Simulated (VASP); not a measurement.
Computed with PBE GGA with spin-orbit coupling, VASP's PBE PAW potentials (set 64) (plane waves; VASP).

The input files of a VASP run:

File POSCAR:
```
CdSiP2
1
   -2.7524950000     2.7524950000     5.4243240000
    2.7524950000    -2.7524950000     5.4243240000
    2.7524950000     2.7524950000    -5.4243240000
Cd Si P
2 2 4
Direct
  0.7500000000   0.2500000000   0.5000000000
  0.0000000000   0.0000000000   0.0000000000
  0.2500000000   0.7500000000   0.5000000000
  0.5000000000   0.5000000000   0.0000000000
  0.1324000000   0.1250000000   0.5074000000
  0.6176000000   0.6250000000   0.4926000000
  0.3750000000   0.8676000000   0.9926000000
  0.8750000000   0.3824000000   0.0074000000
```

File KPOINTS:
```
Automatic mesh
0
Gamma
5 5 5
0 0 0
```

**INCAR**
```
MAGMOM = 24*0.0
LMAXMIX = 4   ! l cut-off of mixed one-centre charges
GGA_COMPAT = .FALSE.
ENCUT = 300   ! plane-wave cut-off (eV)
LCHARG = .FALSE.
LORBIT = 11   ! lm-projected
LREAL = .FALSE.
NELM = 100
SYSTEM = CdSiP2
ISIF = 2   ! forces and stress, cell fixed
LNONCOLLINEAR = .TRUE.
SIGMA = 0.136   ! width (eV)
LWAVE = .FALSE.
ALGO = Normal
LSORBIT = .TRUE.
EDIFF = 1E-6
ISMEAR = 0   ! Gaussian
PREC = Accurate
LASPH = .TRUE.   ! aspherical one-centre terms
GGA = PE   ! PBE
```

POTCAR, in this order: Cd Si P (PBE.64 set). Program: vasp_ncl.

At this cut-off the stress carries a Pulay error, which pulls relaxed volumes low.

Task: Estimate the energy per atom (σ→0), pressure.

Result: 
- energy per atom (σ→0): -4301 meV/atom
- pressure: 5.39 GPa

### OSZICAR
```
...
DAV:   9    -0.344035772061E+02    0.56052E-03   -0.14399E-02  3454   0.124E+00    0.621E-01
DAV:  10    -0.344039579550E+02   -0.38075E-03   -0.30076E-03  3336   0.516E-01    0.151E-01
DAV:  11    -0.344039526780E+02    0.52770E-05   -0.13060E-03  3478   0.410E-01    0.721E-02
DAV:  12    -0.344040596279E+02   -0.10695E-03   -0.36437E-04  3396   0.109E-01    0.406E-02
DAV:  13    -0.344040566034E+02    0.30244E-05   -0.48761E-05  3442   0.719E-02    0.292E-02
DAV:  14    -0.344040678022E+02   -0.11199E-04   -0.19707E-05  3240   0.361E-02    0.845E-03
DAV:  15    -0.344040672586E+02    0.54360E-06   -0.17540E-06  2872   0.172E-02
   1 F= -.34404067E+02 E0= -.34404067E+02  d E =-.107394E-10  mag=     0.0000    -0.0000    -0.0000
```

The structure was generated: CdSiP2 was put into an ordered model structure, which need not be its known phase. The cell was not relaxed at this level. The run is one of a series of settings (GGA_COMPAT = .FALSE., LNONCOLLINEAR = .TRUE., LSORBIT = .TRUE., MAGMOM = 0.0 0.0 0.0 0.0 0.0 0.0 0.0 0.0 0.0 0.0 0.0 0.0 0.0 0.0 0.0 0.0 0.0 0.0 0.0 0.0 0.0 0.0 0.0 0.0, program vasp_ncl against the base run), some of them coarse on purpose.
